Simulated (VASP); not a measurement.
Input:

```xyz
64
Lattice="7.1466 0.0000 0.0000 0.0000 7.1466 0.0000 0.0000 0.0000 7.1466" Properties=species:S:1:pos:R:3 pbc="T T T"
C      3.5733     0.0000     0.0000
C      4.4666     0.8933     0.8933
C      5.3599     1.7866     0.0000
C      6.2532     2.6800     0.8933
C      5.3599     0.0000     1.7866
C      6.2532     0.8933     2.6800
C      0.0000     0.0000     0.0000
C      0.8933     0.8933     0.8933
C      1.7866     1.7866     0.0000
C      2.7073     2.6848     0.8591
C      3.5733     3.5733     0.0000
C      4.4883     4.4181     0.8946
C      5.3599     5.3599     0.0000
C      6.2532     6.2532     0.8933
C      1.7866     0.0000     1.7866
C      2.7141     0.9039     2.6755
C      3.5936     1.8359     1.8003
C      4.4183     2.6439     2.6945
C      5.3103     3.5304     1.7935
C      6.2702     4.5014     2.6554
C      3.5733     0.0000     3.5733
C      4.5162     0.8533     4.4963
C      5.3173     1.7648     3.5318
C      6.2942     2.7022     4.4951
C      5.3599     0.0000     5.3599
C      6.2532     0.8933     6.2532
C      0.0000     3.5733     0.0000
C      0.8933     4.4666     0.8933
C      1.7866     5.3599     0.0000
C      2.6800     6.2532     0.8933
C      0.0000     1.7866     1.7866
C      0.9001     2.6810     2.6806
C      1.7826     3.5777     1.7943
C      2.6334     4.4364     2.6562
C      3.5882     5.4078     1.8083
C      4.4857     6.2510     2.6938
C      0.0000     0.0000     3.5733
C      0.8933     0.8933     4.4666
C      1.7388     1.7477     3.5478
C      2.7155     2.6309     4.4290
C      4.4952     4.4367     4.4608
C      5.3924     5.3553     3.5838
C      6.2532     6.2532     4.4666
C      1.7866     0.0000     5.3599
C      2.6800     0.8933     6.2532
C      3.6136     1.7886     5.4037
C      4.4652     2.6482     6.2206
C      5.3405     3.5471     5.3500
C      6.2532     4.4666     6.2532
C      0.0000     5.3599     1.7866
C      0.8933     6.2532     2.6800
C      0.0000     3.5733     3.5733
C      0.8450     4.5086     4.4411
C      1.7584     5.3474     3.5667
C      2.6487     6.2364     4.4929
C      0.0000     1.7866     5.3599
C      0.8933     2.6800     6.2532
C      1.7414     3.5526     5.3146
C      2.7214     4.4701     6.2554
C      3.6109     5.4007     5.3551
C      4.4666     6.2532     6.2532
C      0.0000     5.3599     5.3599
C      0.8933     6.2532     6.2532
Al     3.5523     3.5773     3.5346
```
Cell charge +1.

Computed with PBE GGA, VASP's PBE PAW potentials (set 64) (plane waves; VASP 6.6.1). Settings: PREC = Normal, LREAL = Auto, ISYM = 0, NELECT = 254.0, EDIFF = 1E-5, 400 eV cut-off, 1×1×1 Γ-centred mesh, Gaussian smearing of 0.050 eV, potentials C Al.

The cell is charged, with a uniform compensating background. The supercell is sampled at Γ alone, which is coarse: total energies, pressure and levels can be off, energies of defects by several tenths of an eV.

Question: The ions are relaxed. Predict the relaxed structure.

Answer: 
```xyz
64
Lattice="7.1466 0.0000 0.0000 0.0000 7.1466 0.0000 0.0000 0.0000 7.1466" Properties=species:S:1:pos:R:3 pbc="T T T"
C      3.5642     0.0057     0.0059
C      4.4826     0.8637     0.8646
C      5.3583     1.7858     7.1431
C      6.2806     2.6615     0.8643
C      5.3577     7.1424     1.7872
C      6.2804     0.8637     2.6626
C      7.1444     7.1459     0.0003
C      0.9023     0.8850     0.8853
C      1.7836     1.7844     0.0072
C      2.6820     2.6785     0.8828
C      3.5692     3.5746     0.0029
C      4.4656     4.4620     0.8824
C      5.3598     5.3603     0.0070
C      6.2589     6.2411     0.8856
C      1.7827     0.0067     1.7847
C      2.6820     0.8814     2.6790
C      3.5730     1.7788     1.7799
C      4.6220     2.5220     2.5233
C      5.3652     3.5712     1.7799
C      6.2625     4.4620     2.6796
C      3.5692     0.0015     3.5758
C      4.4659     0.8814     4.4631
C      5.3654     1.7788     3.5725
C      6.2627     2.6785     4.4633
C      5.3602     0.0063     5.3618
C      6.2597     0.8846     6.2424
C      7.1388     3.5799     0.0058
C      0.8757     4.4532     0.8612
C      1.7806     5.3632     7.1408
C      2.6904     6.2685     0.8609
C      0.0017     1.7862     1.7869
C      0.8935     2.6782     2.6787
C      1.7462     3.5987     1.7557
C      2.5536     4.5906     2.5195
C      3.5451     5.3977     1.7557
C      4.4657     6.2507     2.6788
C      7.1388     0.0056     3.5810
C      0.8765     0.8608     4.4538
C      1.7473     1.7556     3.5991
C      2.5551     2.5195     4.5902
C      4.6245     4.5899     4.5909
C      5.3886     5.3974     3.5996
C      6.2836     6.2679     4.4541
C      1.7814     7.1408     5.3637
C      2.6915     0.8608     6.2688
C      3.5464     1.7554     5.3983
C      4.4665     2.6778     6.2517
C      5.3887     3.5985     5.3982
C      6.2836     4.4531     6.2686
C      7.1374     5.3604     1.7851
C      0.8845     6.2594     2.6676
C      7.1427     3.5749     3.5760
C      0.8972     4.4583     4.4586
C      1.7576     5.3867     3.5641
C      2.6861     6.2474     4.4587
C      7.1383     1.7842     5.3615
C      0.8861     2.6672     6.2594
C      1.7587     3.5639     5.3868
C      2.6864     4.4579     6.2483
C      3.5803     5.3863     5.3872
C      4.4772     6.2587     6.2598
C      0.0040     5.3630     5.3637
C      0.9027     6.2414     6.2419
Al     3.5538     3.5910     3.5898
```
Cell charge +1.

Question: How much energy does the relaxation gain?

Answer: The energy (σ→0) changes by -139.6 meV/atom, in 16 ionic steps.

The cell is a supercell with a defect, built from C (diamond): Al_C, charge +1. The run is not spin-polarised, so no state with unpaired spins was tried.
